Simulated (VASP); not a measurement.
# Band-edge properties of BaH2, part 5 of 11

Wanted: where the band edges of BaH2 lie, how heavy the carriers are and how strain moves the gap. The cell is generated by rule, not measured, and may not be a known phase.

VASP 6.6.1, plane waves and PAW; the level of theory is named at each step.

So far, least gap on mesh and path (eV): step 3 (bands on a dense mesh, PBEsol) 1.41; step 5 (bands with spin-orbit coupling, PBEsol, spin-orbit coupling) 1.40.

### Step 7. Dielectric tensor, Born charges and zone-centre modes (continued)

Level of this step: PBEsol; plane waves and PAW (Ba_sv, H); invented cell (VASP).

From OUTCAR (step 7):

```text
   k-points           NKPTS =    131   k-points in BZ     NKDIM =    131   number of bands    NBANDS=     12

   NELECT =      12.0000    total number of electrons

  Total        3.0673918      3.0673918     -0.2380719      0.0000000     -0.0000000     -0.0000000
  in kB       61.7556430     61.7556430     -4.7930897      0.0000000     -0.0000000     -0.0000000
  external PRESSURE =      39.5727321 kB  Pullay stress =       0.0000000 kB

 POSITION                                       TOTAL-FORCE (eV/Angst)
 -----------------------------------------------------------------------------------
      0.00000      0.00000      0.00000        -0.000000      0.000000      0.000000
     -0.00000      2.24537      1.17484         0.000000      0.000000     -0.000243
      1.94454      1.12268      4.90059        -0.000000     -0.000000      0.000243
 -----------------------------------------------------------------------------------
    total drift:                               -0.000000     -0.000000     -0.000000

 MACROSCOPIC STATIC DIELECTRIC TENSOR (including local field effects in DFT)
 ------------------------------------------------------
           3.802393     0.000000     0.000000
           0.000000     3.802393     0.000000
           0.000000     0.000000     2.500566
 ------------------------------------------------------

 PIEZOELECTRIC TENSOR (including local field effects)  for field in x, y, z        (C/m^2)
          XX          YY          ZZ          XY          YZ          ZX
  --------------------------------------------------------------------------------
  x     0.00000     0.00000     0.00000     0.00000     0.00000     0.00000
  y     0.00000     0.00000     0.00000     0.00000     0.00000     0.00000
  z     0.00000     0.00000     0.00000     0.00000     0.00000     0.00000

 BORN EFFECTIVE CHARGES (including local field effects) (in |e|, cummulative output)
 ---------------------------------------------------------------------------------
 ion    1
    1     2.56462     0.00000     0.00000
    2     0.00000     2.56462    -0.00000
    3     0.00000    -0.00000     1.60456
 ion    2
    1    -1.28231     0.00000     0.00000
    2     0.00000    -1.28231     0.00000
    3    -0.00000     0.00000    -0.80228
 ion    3
    1    -1.28231     0.00000     0.00000
    2     0.00000    -1.28231     0.00000
    3    -0.00000     0.00000    -0.80228

 Eigenvectors and eigenvalues of the dynamical matrix
 ----------------------------------------------------

   1 f  =   27.702217 THz   174.058160 2PiTHz  924.046480 cm-1   114.567110 meV
             X         Y         Z           dx          dy          dz
      0.000000  0.000000  0.000000    -0.000000    0.000000   -0.000000
     -0.000000  2.245366  1.174836     0.707107    0.000000    0.000000
      1.944544  1.122683  4.900594    -0.707107   -0.000000    0.000000

   2 f  =   27.702217 THz   174.058160 2PiTHz  924.046480 cm-1   114.567110 meV
             X         Y         Z           dx          dy          dz
      0.000000  0.000000  0.000000     0.000000    0.000000   -0.000000
     -0.000000  2.245366  1.174836    -0.000000    0.707107   -0.000000
      1.944544  1.122683  4.900594     0.000000   -0.707107    0.000000

   3 f  =   23.610265 THz   148.347672 2PiTHz  787.553680 cm-1    97.644168 meV
             X         Y         Z           dx          dy          dz
      0.000000  0.000000  0.000000    -0.000000   -0.000000    0.000000
     -0.000000  2.245366  1.174836     0.000000    0.000000    0.707107
      1.944544  1.122683  4.900594     0.000000    0.000000   -0.707107

   4 f  =   20.813402 THz   130.774461 2PiTHz  694.260358 cm-1    86.077275 meV
             X         Y         Z           dx          dy          dz
      0.000000  0.000000  0.000000    -0.119795   -0.000000    0.000000
     -0.000000  2.245366  1.174836     0.702015    0.000000   -0.000000
      1.944544  1.122683  4.900594     0.702015    0.000000    0.000000

   5 f  =   20.813402 THz   130.774461 2PiTHz  694.260358 cm-1    86.077275 meV
             X         Y         Z           dx          dy          dz
      0.000000  0.000000  0.000000     0.000000   -0.119795    0.000000
     -0.000000  2.245366  1.174836    -0.000000    0.702015   -0.000000
      1.944544  1.122683  4.900594    -0.000000    0.702015    0.000000

   6 f  =   14.475641 THz    90.953137 2PiTHz  482.855422 cm-1    59.866415 meV
             X         Y         Z           dx          dy          dz
      0.000000  0.000000  0.000000    -0.000000   -0.000000    0.119740
     -0.000000  2.245366  1.174836     0.000000    0.000000   -0.702019
      1.944544  1.122683  4.900594     0.000000    0.000000   -0.702019

   7 f/i=    0.000330 THz     0.002071 2PiTHz    0.010994 cm-1     0.001363 meV
             X         Y         Z           dx          dy          dz
      0.000000  0.000000  0.000000    -0.910647   -0.395439   -0.000000
     -0.000000  2.245366  1.174836    -0.077699   -0.033740   -0.000000
      1.944544  1.122683  4.900594    -0.077699   -0.033740   -0.000000

   8 f/i=    0.000330 THz     0.002071 2PiTHz    0.010994 cm-1     0.001363 meV
             X         Y         Z           dx          dy          dz
      0.000000  0.000000  0.000000    -0.395439    0.910647    0.000000
     -0.000000  2.245366  1.174836    -0.033740    0.077699    0.000000
      1.944544  1.122683  4.900594    -0.033740    0.077699    0.000000

   9 f/i=    0.001034 THz     0.006495 2PiTHz    0.034482 cm-1     0.004275 meV
             X         Y         Z           dx          dy          dz
      0.000000  0.000000  0.000000     0.000000   -0.000000    0.992805
     -0.000000  2.245366  1.174836     0.000000   -0.000000    0.084669
      1.944544  1.122683  4.900594     0.000000   -0.000000    0.084669

 MACROSCOPIC STATIC DIELECTRIC TENSOR IONIC CONTRIBUTION
 ------------------------------------------------------
           4.281022     0.000000    -0.000000
           0.000000     4.281022    -0.000000
          -0.000000    -0.000000     3.466500
 ------------------------------------------------------

 ELASTIC MODULI CONTR FROM IONIC RELAXATION (kBar)
 Direction    XX          YY          ZZ          XY          YZ          ZX
 --------------------------------------------------------------------------------
 XX        -290.8917     18.0035   -136.5326      0.0000    162.7467     -0.0000
 YY          18.0035   -290.8917   -136.5326     -0.0000   -162.7467      0.0000
 ZZ        -136.5326   -136.5326   -136.6212      0.0000      0.0000     -0.0000
 XY           0.0000     -0.0000      0.0000   -154.4476     -0.0000    162.7439
 YZ         162.7467   -162.7467      0.0000     -0.0000   -171.4918      0.0000
 ZX          -0.0000      0.0000     -0.0000    162.7439      0.0000   -171.4859
 --------------------------------------------------------------------------------

 PIEZOELECTRIC TENSOR IONIC CONTR  for field in x, y, z        (C/m^2)
          XX          YY          ZZ          XY          YZ          ZX
  --------------------------------------------------------------------------------
  x    -0.00000    -0.00000    -0.00000    -0.00000     0.00000     0.00000
  y     0.00000    -0.00000    -0.00000    -0.00000    -0.00000     0.00000
  z     0.00000     0.00000     0.00000    -0.00000     0.00000     0.00000

[... 7 parts as in an earlier step ...]

[... 3 further parts left out ...]
```

Energies printed during the response cycles are not total energies of the cell. The dielectric response converges more slowly with the mesh than energies do, so tensor and charges may still move on a finer one.

Numbers from this step:

```yaml
bands: 12
irreducible_k_points: 131
pressure_of_the_cell: 3.957 GPa
largest_force_of_the_cell: 2.43e-4 eV/Å
fermi_energy: -0.7297 eV
```

Electronic dielectric tensor with local fields:

```
3.80 0.00 0.00
0.00 3.80 0.00
0.00 0.00 2.50
```

Ionic part of the static dielectric tensor:

```
4.28 0.00 0.00
0.00 4.28 0.00
0.00 0.00 3.47
```

Born effective charge (e), principal values of the symmetric part by kind of site:

```
atom  atoms with these values    low  middle   high   mean
 Ba1                        1   1.60    2.56   2.56   2.24
  H2                        2  -1.28   -1.28  -0.80  -1.12
```

In full for Ba1:

```
2.56 0.00 0.00
0.00 2.56 0.00
0.00 0.00 1.60
```

Lines of the infrared spectrum (strongest = 100):

```
position (cm⁻¹)  lines merged  squared mode dipole, relative
            483             1                             20
            694             2                            100
            788             1                            0.0
            924             2                            0.0
```

Transverse limit, no LO-TO splitting. The modes at Γ (shares of kinetic energy by element, %):

```
mode  frequency (cm⁻¹)  symmetry      IR  Ba %  H %
   1               0.0  acoustic  3.9e-7    99    1
   2               0.0  acoustic  8.0e-7    99    1
   3               0.0  acoustic  8.0e-7    99    1
   4             482.9       A2u     1.3     1   99
   5             694.3        Eu     3.3     1   99
   6             694.3        Eu     3.3     1   99
   7             787.6       A1g       0     0  100
   8             924.0        Eg       0     0  100
   9             924.0        Eg       0     0  100
```

Displacements in mode 4 (482.9 cm⁻¹), the largest set to 1:
```
Ba1  0.00  0.00  0.01
H2   0.00  0.00 -1.00
H3   0.00  0.00 -1.00
```

Displacements in mode 7 (787.6 cm⁻¹), the largest set to 1:
```
Ba1  0.00  0.00  0.00
H2   0.00  0.00  1.00
H3   0.00  0.00 -1.00
```

### Step 8. Bands on the mesh of the strain series

The unstrained gap is taken on the mesh of the strained cells, so that mesh errors cancel.

Input file INCAR:

```
SYSTEM = BaH2
PREC = Accurate
ENCUT = 400
EDIFF = 1E-06
NELM = 100
ISMEAR = 0
SIGMA = 0.02
LREAL = .FALSE.
ALGO = Normal
GGA = PS
NBANDS = 19
LORBIT = 11
LWAVE = .FALSE.
LCHARG = .FALSE.
KPAR = 4
ISIF = 2
```

Input file POSCAR:

```
BaH2
1.0
    3.8890879980      0.0000000000      0.0000000000
   -1.9445439990      3.3680490030      0.0000000000
    0.0000000000      0.0000000000      6.0754300000
Ba H
1 2
Direct
    0.0000000000      0.0000000000      0.0000000000
    0.3333333330      0.6666666670      0.1933749905
    0.6666666670      0.3333333330      0.8066250095
```

Input file KPOINTS:

```
Automatic mesh
0
Gamma
8 8 6
0 0 0
```

Input file KPOINTS_OPT:

```
Line mode
16
Line-mode
Reciprocal
  0.00000000   0.00000000   0.00000000 GAMMA
  0.50000000   0.00000000   0.00000000 M

  0.50000000   0.00000000   0.00000000 M
  0.33333333   0.33333333   0.00000000 K

  0.33333333   0.33333333   0.00000000 K
  0.00000000   0.00000000   0.00000000 GAMMA

  0.00000000   0.00000000   0.00000000 GAMMA
  0.00000000   0.00000000   0.50000000 A

  0.00000000   0.00000000   0.50000000 A
  0.50000000   0.00000000   0.50000000 L

  0.50000000   0.00000000   0.50000000 L
  0.33333333   0.33333333   0.50000000 H

  0.33333333   0.33333333   0.50000000 H
  0.00000000   0.00000000   0.50000000 A

  0.50000000   0.00000000   0.50000000 L
  0.50000000   0.00000000   0.00000000 M

  0.33333333   0.33333333   0.00000000 K
  0.33333333   0.33333333   0.50000000 H
```

Potentials, in the order of the species: Ba_sv and H (PBE family, release 64).

Launch:

```console
mpirun -np 4 vasp_std
```

The log of the run:

```text
[... set-up lines as in an earlier step ...]
 entering main loop
       N       E                     dE             d eps       ncg     rms          rms(c)
DAV:   1     0.458874773026E+02    0.45887E+02   -0.39627E+03  1900   0.419E+02
DAV:   2    -0.770518658277E+01   -0.53593E+02   -0.49875E+02  2590   0.103E+02
DAV:   3    -0.103817515417E+02   -0.26766E+01   -0.26607E+01  2459   0.214E+01
DAV:   4    -0.104359149262E+02   -0.54163E-01   -0.54124E-01  2451   0.287E+00
DAV:   5    -0.104375055165E+02   -0.15906E-02   -0.15905E-02  2357   0.397E-01    0.621E+00
DAV:   6    -0.942492232992E+01    0.10126E+01   -0.38856E-01  2155   0.251E+00    0.332E+00
DAV:   7    -0.908996261161E+01    0.33496E+00   -0.68752E-01  2138   0.285E+00    0.774E-01
DAV:   8    -0.910691139298E+01   -0.16949E-01   -0.48999E-02  2152   0.922E-01    0.265E-01
DAV:   9    -0.911325840884E+01   -0.63470E-02   -0.12174E-02  2105   0.393E-01    0.182E-01
DAV:  10    -0.911494966720E+01   -0.16913E-02   -0.17803E-03  2152   0.133E-01    0.365E-02
DAV:  11    -0.911539838926E+01   -0.44872E-03   -0.40987E-04  2257   0.684E-02    0.367E-02
DAV:  12    -0.911541001109E+01   -0.11622E-04   -0.14806E-04  2139   0.413E-02    0.307E-03
DAV:  13    -0.911541075038E+01   -0.73929E-06   -0.41961E-06  2275   0.791E-03
   1 F= -.91154108E+01 E0= -.91154108E+01  d E =-.240445E-14
 Start KPOINTS_OPT (optional k-point list driver)
k-point batch [1-50\144]
       N       E                     dE             ncg
DAV:   1    -0.435005252346E+04   -0.15895E+05     1900
DAV:   2    -0.701862781324E+04   -0.26686E+04     2617
DAV:   3    -0.714551940771E+04   -0.12689E+03     2380
DAV:   4    -0.714832088840E+04   -0.28015E+01     2489
DAV:   5    -0.714837512062E+04   -0.54232E-01     2247
DAV:   6    -0.714837659697E+04   -0.14763E-02     2397
DAV:   7    -0.714837663621E+04   -0.39244E-04     1996
DAV:   8    -0.714837663714E+04   -0.93020E-06     1474
[...]
k-point batch [101-144\144]
       N       E                     dE             ncg
DAV:   1    -0.179254329156E+04   -0.17671E+05     1672
DAV:   2    -0.400190477735E+04   -0.22094E+04     2308
DAV:   3    -0.410348148289E+04   -0.10158E+03     2135
DAV:   4    -0.410514398622E+04   -0.16625E+01     2121
DAV:   5    -0.410519011973E+04   -0.46134E-01     1953
DAV:   6    -0.410519154736E+04   -0.14276E-02     2143
DAV:   7    -0.410519158942E+04   -0.42066E-04     1728
DAV:   8    -0.410519159052E+04   -0.11027E-05     1411
DAV:   9    -0.410519159060E+04   -0.76614E-07     1088
```

The job ended after 61 s (4 MPI ranks of AMD EPYC 7R43, shared host; peak memory 0.79 GiB; 4 min of CPU time).

Parts of OUTCAR (step 8):

```text
   k-points           NKPTS =     50   k-points in BZ     NKDIM =     50   number of bands    NBANDS=     19

   NELECT =      12.0000    total number of electrons

 E-fermi :  -0.8084

 k-point     1 :       0.0000    0.0000    0.0000
  band No.  band energies     occupation
    ...
      2     -13.2168      2.00000
      3     -12.4610      2.00000
      4     -12.4610      2.00000
      5      -3.9394      2.00000
      6      -1.1361      2.00000
      7       0.9345      0.00000
      8       2.7949      0.00000
      9       2.7949      0.00000
     10       5.4988      0.00000
     11       5.4988      0.00000
    ...

  Total        3.0691308      3.0691308     -0.2354714      0.0000000      0.0000000      0.0000000
  in kB       61.7906541     61.7906540     -4.7407334      0.0000000      0.0000000      0.0000000
  external PRESSURE =      39.6135249 kB  Pullay stress =       0.0000000 kB

 POSITION                                       TOTAL-FORCE (eV/Angst)
 -----------------------------------------------------------------------------------
      0.00000      0.00000      0.00000         0.000000      0.000000      0.000000
     -0.00000      2.24537      1.17484         0.000000      0.000000     -0.000534
      1.94454      1.12268      4.90059        -0.000000     -0.000000      0.000534
 -----------------------------------------------------------------------------------
    total drift:                               -0.000000     -0.000000     -0.000000

  FREE ENERGIE OF THE ION-ELECTRON SYSTEM (eV)
  ---------------------------------------------------
  free  energy   TOTEN  =        -9.1154107504 eV

  energy  without entropy=       -9.1154107504  energy(sigma->0) =       -9.11541075

[... 8 parts as in an earlier step ...]

[... 8 further parts left out ...]
```

Numbers from this step:

```
SCF cycles                        : 13
bands                             : 19
irreducible k-points              : 50
free energy (TOTEN)               : -9.115 eV
Fermi energy                      : -0.8084 eV
pressure                          : 3.961 GPa
least gap on mesh and path        : 1.406 eV
least direct gap on mesh and path : 1.406 eV
```

Electronic bands along the path, in eV, zero at the valence-band top; v1 is the highest filled band, c1 the lowest empty one:

```
          point     v2     v1    c1    c2    c3    c4
              Γ  -3.03  -0.23  1.84  3.70  3.70  6.41
0.47 of the way  -2.09  -1.07  2.49  3.08  4.99  5.85
              M  -2.37  -0.13  1.62  3.72  5.25  6.05
0.47 of the way  -2.01  -0.47  2.06  3.90  4.25  6.67
              K  -1.22  -1.22  3.16  3.16  4.15  6.56
0.53 of the way  -1.76  -1.31  2.83  2.85  4.77  5.46
              Γ  -3.03  -0.23  1.84  3.70  3.70  6.41
0.47 of the way  -2.94  -0.47  2.32  3.71  3.71  5.83
              A  -2.82  -0.73  3.21  3.72  3.72  4.48
0.47 of the way  -1.93  -1.23  2.46  3.97  5.00  5.00
              L  -2.43   0.00  1.41  4.93  5.10  5.31
0.53 of the way  -1.98  -0.51  1.99  4.00  5.10  6.25
              H  -1.26  -1.26  3.02  3.02  5.27  6.81
0.47 of the way  -1.62  -1.29  2.38  4.06  4.50  5.44
              A  -2.82  -0.73  3.21  3.72  3.72  4.48
      jump to L  -2.43   0.00  1.41  4.93  5.10  5.31
0.53 of the way  -2.40  -0.08  1.53  4.05  5.18  6.04
              M  -2.37  -0.13  1.62  3.72  5.25  6.05
      jump to K  -1.22  -1.22  3.16  3.16  4.15  6.56
0.47 of the way  -1.24  -1.24  3.09  3.09  4.51  7.02
              H  -1.26  -1.26  3.02  3.02  5.27  6.81
```

Of the projections kept (Ba, H), the largest for each band there; the rest of the weight can lie on other orbitals:

```
point      v2      v1       c1       c2       c3       c4
    Γ  H 0.62  H 0.80  Ba 0.98  Ba 0.99  Ba 0.99  Ba 1.00
    M  H 0.58  H 0.72  Ba 0.97  Ba 0.99  Ba 0.99   H 0.53
    K  H 0.61  H 0.61  Ba 0.99  Ba 0.99  Ba 0.99  Ba 0.94
    Γ  H 0.62  H 0.80  Ba 0.98  Ba 0.99  Ba 0.99  Ba 1.00
    A  H 0.61  H 0.75  Ba 0.96  Ba 0.99  Ba 0.99   H 0.98
    L  H 0.58  H 0.73  Ba 0.98  Ba 0.99  Ba 0.98  Ba 0.95
```

The electronic bands as a text plot (rows in eV, shown from -3.0 to 7.4 only):

```
    7.2 |+     +  ++   + ++   +        ++       +             ++
    6.8 |         + +++    +          + +     +++++  +       ++ +
    6.3 |+++  ++ + ++ +++   ++++++++++       +        ++
    5.9 |  ++++ +        +      +    +++    +    +++  +  ++++
    5.4 |    ++++         ++         + ++ ++  ++   ++++ +   +
    5.0 |   +    +               +  + ++++++++  ++  +   ++++   ++
    4.6 |  +      +      +++      ++ + ++  +      ++ + + +    +
    4.1 | +        ++++++   +       + +     +      +  +   +  +
    3.7 |++    ++++ +       ++++++++ +       +   ++ ++ +   ++
    3.3 |  ++++      +++++ +      +++         + +     ++     ++
    2.8 |           + ++ ++      +   +        +++    +         ++
    2.4 |  ++++    +    +  +    +     +          ++++
    2.0 |++    +  +         ++++       ++    +
    1.5 |       ++                       ++++           +++++
    1.1 |
    0.7 |
    0.2 |
   -0.2 |*      ***          ***         ****           *****
   -0.6 | **  **   *        *   ****    *    *         *
   -1.1 |   **      *****  *        ****      ****** **      ****
   -1.5 |           * *****                   * ** **
   -1.9 |   ***    *      *           **    **    * **
   -2.4 |  *   ****        *        **  ****          * *****
   -2.8 |**                 ********                   *
         Γ      M    K        Γ   A       L    H       A|L M|K  H
```

On this path the gap is direct, 1.41 eV, with the valence top at L and the conduction bottom at L.

[end of part 5 of 11]

[Lines on the potential files, build, host, timing and source positions are cut from VASP's logs without a mark.]

[Logs are printed without paths, hosts, clocks, repeated set-up lines and the standing remarks that a program may print on its own settings, such as how far it seeks lower states.]

[Hosts, paths, dates, database ids (printed as entryN), source tags and the programs' standing remarks are cut or masked in the printed files.]

[In band tables of VASP the shares of atoms and orbitals are scaled to a sum of 1 inside the atoms' spheres.]
